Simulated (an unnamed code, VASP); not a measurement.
# SrMgNCl: VASP beside the unnamed code

Aim: how closely do two programs agree when they are given the same cell, functional and k mesh? The cell is generated by rule, not measured, and may not be a known phase. Of the first pair: The two relaxations start from unlike cells of this crystal (the structure described is the unnamed code's start), so only their ends are compared.

Calculated with the unnamed code; plane waves, with VASP 6.6.1 beside it; PBE.

## Step 1: Starting point

The structure is trigonal, space group R3m (No. 160). Conventional cell: a = 3.557 Å, b = 3.557 Å, c = 19.118 Å, α = 90.00°, β = 90.00°, γ = 120.00°. Mg has 3 N at 2.39 Å and 3 Cl at 2.84 Å nearest. Sr has 3 N at 2.39 Å and 3 Cl at 2.84 Å nearest. Nearest to N lie 3 Mg at 2.39 Å and 3 Sr at 2.39 Å. Nearest to Cl lie 3 Mg at 2.84 Å and 3 Sr at 2.84 Å. Farther neighbours and most contacts between anions are not listed.

As a file:

```xyz
4
Lattice="1.7787 1.0269 6.3726 -1.7787 1.0269 6.3726 0.0000 -2.0539 6.3726" Properties=species:S:1:pos:R:3 pbc="T T T"
Mg    0.0000    0.0000    4.4124
Sr    0.0000    0.0000   14.7054
N     0.0000    0.0000    9.5589
Cl    0.0000   -2.0539    6.3726
```

## Step 2: VASP: relaxation of cell and atoms, PBE, pair 1

The relaxed volume is the usual yardstick between codes: in a stiff, nearly cubic crystal its relative difference is about their pressure difference at one cell divided by the bulk modulus.

Lines of VASP's logs that name or quote its potential files are left out.

The input, INCAR:

```
SYSTEM = SrMgNCl
PREC = Accurate
ENCUT = 600
EDIFF = 1E-07
NELM = 120
ISMEAR = 0
SIGMA = 0.1
LREAL = .FALSE.
ALGO = Normal
GGA = PE
NBANDS = 18
LORBIT = 11
LWAVE = .FALSE.
LCHARG = .FALSE.
ISIF = 3
IBRION = 2
NSW = 80
EDIFFG = -0.005
LASPH = .TRUE.
GGA_COMPAT = .FALSE.
NELMIN = 4
EFERMI = MIDGAP
KPAR = 2
```

The input, POSCAR:

```
SrMgNCl
1.0
    1.8065552726      1.0430131789      6.6086902112
   -1.8065552726      1.0430131789      6.6086902112
    0.0000000000     -2.0860325774      6.6086891944
Mg Sr N Cl
1 1 1 1
Direct
    0.2239050742      0.2239050742      0.2239048869
    0.7717950494      0.7717950494      0.7717948621
    0.5113818115      0.5113818115      0.5113816242
    0.9929183932      0.9929183932      0.9929182059
```

The input, KPOINTS:

```
Automatic mesh
0
Gamma
6 6 6
0 0 0
```

The projector-augmented-wave data sets are Mg, Sr_sv, N and Cl (PBE family, release 64).

Command:

```
mpirun -np 2 vasp_std
```

Numbers of over 12 decimals in the logs are rounded to 6 here.

Log:

```text
[banner, memory and clock lines left out]
running    2 mpi-ranks, on    1 nodes
 distrk:  each k-point on    1 cores,    2 groups
 distr:  one band on    1 cores,    1 groups

 POSCAR found type information on POSCAR MgSrN Cl
 POSCAR found :  4 types and       4 ions
 LDA part: xc-table for (Slater+PW92), standard interpolation
 POSCAR, INCAR and KPOINTS ok, starting setup
 FFT: planning ... GRIDC
 FFT: planning ... GRID_SOFT
 FFT: planning ... GRID
 WAVECAR not read
 entering main loop
       N       E                     dE             d eps       ncg     rms          rms(c)
DAV:   1     0.132156024257E+03    0.13216E+03   -0.12423E+04  1152   0.132E+03
DAV:   2    -0.121051092161E+02   -0.14426E+03   -0.14074E+03  1492   0.264E+02
DAV:   3    -0.220565416058E+02   -0.99514E+01   -0.99154E+01  1962   0.667E+01
DAV:   4    -0.222103510715E+02   -0.15381E+00   -0.15369E+00  1632   0.712E+00
DAV:   5    -0.222150137710E+02   -0.46627E-02   -0.46624E-02  1758   0.939E-01    0.218E+01
DAV:   6    -0.184022181204E+02    0.38128E+01   -0.18153E+01  1410   0.293E+01    0.183E+01
DAV:   7    -0.182426389003E+02    0.15958E+00   -0.24147E+00  1400   0.826E+00    0.106E+01
DAV:   8    -0.181353956711E+02    0.10724E+00   -0.51986E-01  1548   0.470E+00    0.139E+00
DAV:   9    -0.181168564648E+02    0.18539E-01   -0.13035E-01  1588   0.162E+00    0.647E-01
DAV:  10    -0.181167788638E+02    0.77601E-04   -0.13122E-02  1528   0.781E-01    0.190E-01
DAV:  11    -0.181163511030E+02    0.42776E-03   -0.40691E-03  1690   0.320E-01    0.870E-02
DAV:  12    -0.181163854494E+02   -0.34346E-04   -0.33458E-04  1476   0.135E-01    0.311E-02
DAV:  13    -0.181163892874E+02   -0.38380E-05   -0.29906E-05  1622   0.417E-02    0.132E-02
DAV:  14    -0.181163903983E+02   -0.11109E-05   -0.94117E-06  1588   0.176E-02    0.578E-03
DAV:  15    -0.181163904538E+02   -0.55454E-07   -0.12536E-06  1342   0.751E-03    0.145E-03
DAV:  16    -0.181163903917E+02    0.62091E-07   -0.87819E-08   960   0.184E-03
   1 F= -.18116390E+02 E0= -.18116390E+02  d E =-.181164E+02
 curvature:   0.00 expect dE= 0.000E+00 dE for cont linesearch  0.000E+00
 trial: gam= 0.00000 g(F)=  0.813E-06 g(S)=  0.142E-04 ort = 0.000E+00 (trialstep = 0.100E+01)
 search vector abs. value=  0.150E-04
 bond charge predicted
       N       E                     dE             d eps       ncg     rms          rms(c)
DAV:   1    -0.181164614301E+02   -0.70976E-04   -0.14908E-03  1238   0.274E-01    0.647E-02
DAV:   2    -0.181164077241E+02    0.53706E-04   -0.21490E-04  1422   0.827E-02    0.224E-02
DAV:   3    -0.181163959923E+02    0.11732E-04   -0.33054E-05  1900   0.349E-02    0.219E-02
DAV:   4    -0.181163953677E+02    0.62463E-06   -0.66187E-06  1978   0.131E-02    0.154E-02
DAV:   5    -0.181163968699E+02   -0.15022E-05   -0.14726E-06  1972   0.557E-03    0.725E-03
DAV:   6    -0.181163979480E+02   -0.10781E-05   -0.10929E-06  1872   0.479E-03    0.976E-04
DAV:   7    -0.181163978794E+02    0.68617E-07   -0.26088E-08   634   0.123E-03
   2 F= -.18116398E+02 E0= -.18116398E+02  d E =-.748772E-05
 trial-energy change:   -0.000007  1 .order   -0.000007   -0.000015    0.000000
 step:   0.9681(harm=  0.9681)  dis= 0.00012  next Energy=   -18.116398 (dE=-0.726E-05)
 reached required accuracy - stopping structural energy minimisation
```

Parts of OUTCAR (step 2):

```text
ion  position               nearest neighbor table
   1  0.224  0.224  0.224-   3 2.28   3 2.28   3 2.28   4 2.91   4 2.91   4 2.91   2 3.15   2 3.15
                             2 3.15
   2  0.772  0.772  0.772-   3 2.54   3 2.54   3 2.54   4 3.05   4 3.05   4 3.05   1 3.15   1 3.15
                             1 3.15
   3  0.511  0.511  0.511-   1 2.28   1 2.28   1 2.28   2 2.54   2 2.54   2 2.54
   4  0.993  0.993  0.993-   1 2.91   1 2.91   1 2.91   2 3.05   2 3.05   2 3.05

  LATTYP: Found a trigonal (rhomboedric) cell.
 ALAT       =     6.9301013522
 COS(alpha) =     0.8640893843

 Subroutine GETGRP returns: Found  6 space group operations
 (whereof  6 operations were pure point group operations)

The static configuration has the point symmetry C_3v.

 Found     32 irreducible k-points:

   k-points           NKPTS =     32   k-points in BZ     NKDIM =     32   number of bands    NBANDS=     18

   dimension x,y,z NGX =    56 NGY =   56 NGZ =   56
   dimension x,y,z NGXF=   112 NGYF=  112 NGZF=  112

   ENCUT  =  600.0 eV  44.10 Ry    6.64 a.u.  13.84 13.84 13.84*2*pi/ulx,y,z

   NELECT =      24.0000    total number of electrons

 k-points in reciprocal lattice and weights: Automatic mesh
   0.00000000  0.00000000  0.00000000       0.005
   0.16666667 -0.00000000  0.00000000       0.028
   0.33333333 -0.00000000  0.00000000       0.028
   0.50000000 -0.00000000  0.00000000       0.014
   0.16666667  0.16666667  0.00000000       0.028
   0.33333333  0.16666667  0.00000000       0.056
   0.50000000  0.16666667  0.00000000       0.056
  -0.33333333  0.16666667 -0.00000000       0.056
  -0.16666667  0.16666667  0.00000000       0.028
[...]
-0.33333333  0.50000000  0.33333333       0.028
   0.50000000  0.50000000  0.50000000       0.005

 average (electrostatic) potential at core
       1 -37.3842       2 -36.4673       3 -63.0039       4 -92.8489

 E-fermi :   4.0094

 k-point     1 :       0.0000    0.0000    0.0000
  band No.  band energies     occupation
    ...
      8       0.3145      2.00000
      9       0.3145      2.00000
     10       2.2348      2.00000
     11       2.9561      2.00000
     12       2.9561      2.00000
     13       5.0626      0.00000
     14       7.6114      0.00000
     15       8.5667      0.00000
     16       8.5667      0.00000
     17       8.6025      0.00000
    ...

 k-point     2 :       0.1667   -0.0000    0.0000
  band No.  band energies     occupation
    ...
      8      -0.3566      2.00000
      9       0.1790      2.00000
     10       1.9792      2.00000
     11       2.4710      2.00000
     12       2.8999      2.00000
     13       6.0946      0.00000
     14       7.3051      0.00000
     15       8.2264      0.00000
     16       9.0023      0.00000
     17       9.2089      0.00000
    ...

 k-point     3 :       0.3333   -0.0000    0.0000
  band No.  band energies     occupation
    ...
      8      -1.2419      2.00000
      9      -0.0798      2.00000
     10       1.1931      2.00000
     11       2.4889      2.00000
     12       2.7834      2.00000
     13       6.4132      0.00000
     14       7.2729      0.00000
     15       8.6314      0.00000
     16       9.2705      0.00000
     17      10.0425      0.00000
    ...

  Total        0.0022272      0.0022272      0.0009201      0.0000000      0.0000000      0.0000000
  in kB        0.0477942      0.0477942      0.0197454      0.0000000      0.0000000      0.0000000
  external PRESSURE =       0.0384446 kB  Pullay stress =       0.0000000 kB

  energy-cutoff  :      600.00
  volume of cell :       74.66
      direct lattice vectors                 reciprocal lattice vectors
     1.806149787  1.042779072  6.606937207     0.276831968  0.159828983  0.050452074
    -1.806149787  1.042779072  6.606937207    -0.276831968  0.159828983  0.050452074
     0.000000000 -2.085564362  6.606936191     0.000000000 -0.319658015  0.050451923

 POSITION                                       TOTAL-FORCE (eV/Angst)
 -----------------------------------------------------------------------------------
      0.00000     -0.00000      4.43799         0.000000     -0.000000      0.002328
      0.00000     -0.00000     15.29745         0.000000      0.000000     -0.004220
      0.00000     -0.00000     10.13602        -0.000000     -0.000000      0.001586
      0.00000     -0.00001     19.68057         0.000000     -0.000000      0.000307
 -----------------------------------------------------------------------------------
    total drift:                               -0.000000     -0.000900     -0.000017

  FREE ENERGIE OF THE ION-ELECTRON SYSTEM (eV)
  ---------------------------------------------------
  free  energy   TOTEN  =       -18.1163978794 eV

  energy  without entropy=      -18.1163978794  energy(sigma->0) =      -18.11639788

 reached required accuracy - stopping structural energy minimisation

 total charge
# of ion       s       p       d       tot
------------------------------------------
    1        0.155   0.127   0.035   0.317
    2        2.030   5.791   0.318   8.138
    3        1.233   2.361   0.000   3.594
    4        1.596   3.570   0.000   5.166
--------------------------------------------------
tot          5.013  11.849   0.352  17.215

[... 3 further parts left out ...]
```

The run keeps the 6 symmetry operations of its start, so it cannot find a distortion of lower symmetry.

## Step 3: unnamed code: relaxation of cell and atoms, PBE, pair 1

Unnamed-code runs on norm-conserving files, of PseudoDojo where its log says so.

Its own start cell and the same functional, mesh and smearing now go to the unnamed code, which takes its cutoff from its data sets.

The input, input.yaml:

```yaml
crystal:
  lattice:
    - [1.7787, 1.02693, 6.37261]
    - [-1.7787, 1.02693, 6.37261]
    - [0.0, -2.05387, 6.37261]
  atoms:
    - { symbol: Mg, position: [0.2308, 0.2308, 0.2308] }
    - { symbol: Sr, position: [0.7692, 0.7692, 0.7692] }
    - { symbol: "N", position: [0.5, 0.5, 0.5] }
    - { symbol: Cl, position: [0.0, 0.0, 0.0] }
kpoints:
  mp_grid: { grid: [6, 6, 6] }
hamiltonian:
  xc: pbe
  pseudopotentials: { kind: nc }
scf:
  occupations: { method: gaussian, width: 0.1 }
output:
  forces: true
  stress: true
  eigenvalues: true
relax:
  adjacent_minimum: "off"
  f_tol: 0.05
  max_steps: 80
  cell: { stress_tol: 0.5 }
```

Command:

```
dft run input.yaml --threads 8 --pin off --max-ram 14336MiB --backend cpu --events-out ev --progress --plain --runs-dir out
```

Log:

```text
The last accepted step is kept in <dir> (removed where the run ends without a failure and the disk answers)
basis.fft_grid_basis auto: the FFT boxes are laid along the combinations [[1, 0, -1], [0, 1, -1], [0, 0, 1]] of the cell's own vectors, 3.557, 3.557 and 6.695 Å long. The dense box has 45×45×80 points. Along the cell's own vectors, as sized, it would have 80×80×80, 3.16 times as many. Of the 6 symmetry operations that the crystal satisfies within crystal.symmetry.tolerance (time reversal apart; of a slab, those that  [...]
Engine: dft, x86_64-unknown-linux-gnu
Pseudopotentials: kind: nc
Pseudopotential: Mg, nc, valence charge 10, recommended cutoff 1142.878222 eV (normal), Mg.nc.paw
Pseudopotential: Sr, nc, valence charge 10, recommended cutoff 925.187132 eV (normal), Sr.nc.paw (PseudoDojo's, or run here from an input of PseudoDojo's: the run reads no file of this project's for it)
Pseudopotential: N, nc, valence charge 5, recommended cutoff 1240 eV (normal), N.nc.paw
Pseudopotential: Cl, nc, valence charge 7, recommended cutoff 789.130201 eV (normal), Cl.nc.paw (PseudoDojo's, or run here from an input of PseudoDojo's: the run reads no file of this project's for it)
Functional definition: PBE
  parameter kappa = 0.804
  parameter beta = 0.066725
  exchange = pbe_x(kappa = kappa, mu = beta*pi^2/3)
  correlation = pbe_c(beta = beta)
Crystal: 4 atoms, lattice volume = 69.841 Å³
Basis set: ecut = 1240 eV, 6883 PW (Γ), FFT grids on a1−a3, a2−a3, a3, exchange–correlation on 90×90×160 points (8 copies of the dense FFT grid, shifted against one another)
Bands: 20, of which v1, the nominal top of the filled ones, is band 16 counted from 1 (15 counted from 0)
Symmetry: 6 space group operations
Space group: R3m (ITA 160), of the structure as read, at distance tolerance 4.1e-5 Å
k-points: 32 of 216 (time reversal used)
Non-local potential: Mg, projectors of the file, l = 0: 2, l = 1: 2
Non-local potential: Sr, projectors of the file, l = 0: 2, l = 1: 2, l = 2: 2
Non-local potential: N, projectors of the file, l = 0: 2, l = 1: 2
Non-local potential: Cl, projectors of the file, l = 0: 2, l = 1: 2, l = 2: 2
Initial density: superposition of atomic densities (chi_scale 0.1, normalization cell, long waves kept (reshape's long-wave potential 0.10 eV rms))
Initial wavefunctions: pseudopotential atomic-orbital guess
Functional: x = pbe(κ = 0.804, μ = 0.219515), c = pbe(β = 0.066725)
SCF iter   1: F=—  HF=-3299.116399 eV  |F-HF|=—  |Δ(HF+E_count)|=         —  Δρ=9.73e-2  dr2=2.27e1  ethr=3.10e-3  ⟨swp⟩=8.2  Hψ=4165  notcnv=0
preconditioner: auto → none  [insulator: Δε(μ)=0.500 eV  Ē_g=12.872 eV  σ=0.100 eV  W_gap=1.00  n_scr=16 (ndim 8)  ℏωp=20.8 eV  f_vac=0.000  D(μ)=0.00/eV (n_scr^D=0)  ε∞_Penn≈3.6]
SCF iter   2: F=—  HF=-3296.671445 eV  |F-HF|=—  |Δ(HF+E_count)|=    2.44e0  Δρ=1.31e-1  dr2=2.28e1  ethr=3.10e-3  ⟨swp⟩=8.2  Hψ=2688  notcnv=0
SCF iter   3: F=—  HF=-3293.061314 eV  |F-HF|=—  |Δ(HF+E_count)|=    3.61e0  Δρ=2.89e-2  dr2=1.20e0  ethr=3.10e-3  ⟨swp⟩=5.8  Hψ=2059  notcnv=0  defer=2
SCF iter   4: F=—  HF=-3292.821932 eV  |F-HF|=—  |Δ(HF+E_count)|=   2.39e-1  Δρ=1.42e-2  dr2=1.76e-1  ethr=3.10e-3  ⟨swp⟩=2.9  Hψ=1104  notcnv=0
SCF iter   5: F=—  HF=-3292.811541 eV  |F-HF|=—  |Δ(HF+E_count)|=   1.04e-2  Δρ=4.58e-3  dr2=6.34e-2  ethr=5.51e-4  ⟨swp⟩=4.4  Hψ=1537  notcnv=0
SCF iter   6: F=—  HF=-3292.797953 eV  |F-HF|=—  |Δ(HF+E_count)|=   1.36e-2  Δρ=2.75e-3  dr2=1.00e-2  ethr=1.98e-4  ⟨swp⟩=2.4  Hψ=933  notcnv=0
SCF iter   7: F=—  HF=-3292.795673 eV  |F-HF|=—  |Δ(HF+E_count)|=   2.28e-3  Δρ=8.35e-4  dr2=3.66e-4  ethr=3.13e-5  ⟨swp⟩=2.6  Hψ=1030  notcnv=0
SCF iter   8: F=—  HF=-3292.795789 eV  |F-HF|=—  |Δ(HF+E_count)|=   1.16e-4  Δρ=2.23e-4  dr2=4.67e-5  ethr=1.14e-6  ⟨swp⟩=2.5  Hψ=1112  notcnv=0
SCF iter   9: F=—  HF=-3292.795863 eV  |F-HF|=—  |Δ(HF+E_count)|=   7.37e-5  Δρ=5.03e-5  dr2=2.47e-6  ethr=1.46e-7  ⟨swp⟩=2.3  Hψ=811  notcnv=0
SCF iter  10: F=-3292.795863 eV  HF=-3292.795863 eV  |F-HF|=4.57e-8  |Δ(HF+E_count)|=   6.21e-7  Δρ=1.02e-5  dr2=6.91e-8  ethr=3.13e-10  ⟨swp⟩=9.2  Hψ=4996  notcnv=0
SCF 1 converged in 10 iterations: F = -3292.795863 eV  dr2 = 6.91e-8
relax step   1: F+E_penalty+E_count = -3292.79586312 eV  Δ(F+E_penalty+E_count) = +0.000e0 eV  max|allowed force component| = 2.462e0 eV/Å  Δτ_max = 0.0000 Å  P = +6.811 GPa  Ω = 69.841 Å³  (10 SCF iters, dr2 threshold 1.00e-7 eV, accepted)
[...]
relax step   3: F+E_penalty+E_count = -3293.32082403 eV  Δ(F+E_penalty+E_count) = -4.008e-4 eV  max|allowed force component| = 5.751e-1 eV/Å  Δτ_max = 0.0708 Å  P = -1.054 GPa  Ω = 74.735 Å³  energy of the carried Pulay correction = -2.319e-4 eV  (7 SCF iters, dr2 threshold 4.00e-7 eV, accepted)
[...]
relax step   4: F+E_penalty+E_count = -3293.35537183 eV  Δ(F+E_penalty+E_count) = -3.455e-2 eV  max|allowed force component| = 6.464e-2 eV/Å  Δτ_max = 0.0452 Å  P = +0.206 GPa  Ω = 74.279 Å³  energy of the carried Pulay correction = -2.109e-4 eV  (7 SCF iters, dr2 threshold 4.00e-7 eV, accepted)
[...]
relax step   5: F+E_penalty+E_count = -3293.35594510 eV  Δ(F+E_penalty+E_count) = -5.733e-4 eV  max|allowed force component| = 3.674e-2 eV/Å  Δτ_max = 0.0100 Å  P = -0.036 GPa  Ω = 74.642 Å³  energy of the carried Pulay correction = -2.276e-4 eV  (6 SCF iters, dr2 threshold 2.61e-7 eV, accepted)
[...]
relax step   6: F+E_penalty+E_count = -3293.35641933 eV  Δ(F+E_penalty+E_count) = -4.742e-4 eV  max|allowed force component| = 3.656e-2 eV/Å  Δτ_max = 0.0000 Å  P = -0.016 GPa  Ω = 74.642 Å³  stress off target by 1.00e-1 GPa  SCF on the basis re-selected at this cell (its energy is not comparable with the rows above)  (5 SCF iters)
basis re-selected at this cell: Δ(F+E_penalty+E_count) = -4.742e-4 eV, ΔP = +0.019 GPa vs the last step (what re-selecting the basis moved, of the pressure what is left beyond the Pulay correction that the steps carried, after the strain that the cell walked since its last selection, with what the two solves' SCF thresholds leave and, on support functions, any second-order correction that the steps lacked; it is no m [...]
SCF converged after 5 iterations
Free energy (F): -3293.356419 eV
Harris-Foulkes:  -3293.356419 eV  (|F-HF|=3.83e-10)
Internal energy: -3293.356419 eV  (E = F + TS)
E sigma→0 (E₀):  -3293.356419 eV
Fermi energy:    8.212078 eV
--- Per-component energies (eV) ---
  E_band       = -409.584540
  E_kinetic    = 1523.629234
  E_local      = -2738.907650  (includes V_loc(G=0)·N_el)
  E_nonlocal   = -329.821489
  E_hartree    = 894.160843
  E_xc         = -664.586851
  E_vxc        = -652.806234  (∫ρ·V_xc dr)
  E_ewald      = -1977.830507
  E_smearing   = -0.000000  (= −TS)
  E_closure    = -0.000000  (closes the sum)
  Σ components = -3293.356419   (vs F -3293.356419, Δ=0.00e0)
--- Forces (eV/Å), atoms counted from 1 ---
  atom   1  Mg    -0.00000000    -0.00000000     0.01413942
  atom   2  Sr    -0.00000000     0.00000001    -0.03654612
  atom   3  N      0.00000000     0.00000000    -0.00496238
  atom   4  Cl    -0.00000000    -0.00000001     0.02740585
  max |Σ_I F_I| component: 3.68e-5 eV/Å
--- Stress (GPa, compression-positive) ---
        0.025670       0.000000      -0.000000
        0.000000       0.025670       0.000000
       -0.000000       0.000000      -0.099993
  P = ⅓ Tr σ = -0.0162 GPa (-0.162 kbar)
--- Band table (eV; the first three rows and the last of 32) ---
  k-point 0: bands = [... 12 lower, 4.5444, 6.4203, 7.1458, 7.1458, 9.2741, 11.8273, 12.8081, 12.8081]
  k-point 1: bands = [... 12 lower, 4.4085, 6.1696, 6.6649, 7.0920, 10.3092, 11.5282, 12.4519, 13.2346]
  k-point 2: bands = [... 12 lower, 4.1494, 5.3928, 6.6887, 6.9794, 10.6463, 11.4818, 12.8249, 13.4642]
  k-point 31: bands = [... 12 lower, 4.5608, 5.5903, 7.1069, 7.1069, 10.7485, 11.5253, 12.0977, 12.9388]
--- Relaxed structure (5 steps of the walk, 5 accepted, 1 SCFs on fresh bases) ---
  F+E_penalty+E_count = -3293.35641933 eV   max|allowed force component| = 3.656e-2 eV/Å   (the final SCF, on the basis selected at the relaxed cell)
  cell:  # Å, volume = 74.6420 Å³
    - [1.805154, 1.042205, 6.612476]
    - [-1.805154, 1.042205, 6.612476]
    - [-2.2608939370951836e-18, -2.084414, 6.612475]
  atoms:
    - { symbol: Mg, position: [0.224025, 0.224025, 0.224025] }
    - { symbol: Sr, position: [0.772007, 0.772007, 0.772007] }
    - { symbol: N, position: [0.511108, 0.511108, 0.511108] }
    - { symbol: Cl, position: [-0.00714096, -0.00714096, -0.00714096] }
```

It took 12 s on 8 threads of Intel Xeon Platinum 8488C (Sapphire Rapids), shared host; peak memory 0.88 GiB.

The column dr2 measures how far the density is from self-consistency, as an energy; F and HF (Harris–Foulkes) agree once it is small.

## Step 4: Side by side

Known differences besides the potentials themselves: the data sets hold 32 valence electrons in the unnamed code (on norm-conserving files, of PseudoDojo where its log says so) and 24 in VASP; the cutoff is 1240 eV in the unnamed code and 600 eV in VASP; the unnamed code adds a Pulay correction to the stress that steers its cell, VASP none. Total energies have different zeros and are not compared.

Compared:

```
                                         quantity  unnamed  VASP  difference
                                      volume (Å³)   74.64  74.66     -0.03 %
edge a after relaxation, in the typed setting (Å)   6.933  6.928     +0.07 %
```

[end of part 1 of 2]

[Lines on the potential files, build, host, timing and source positions are cut from VASP's logs without a mark.]

[Logs are printed without paths, hosts, clocks, repeated set-up lines and the standing remarks that a program may print on its own settings, such as how far it seeks lower states.]

[Hosts, paths, dates, database ids (printed as entryN), source tags and the programs' standing remarks are cut or masked in the printed files.]

[VASP runs that did not converge can be left out without a line of their own.]
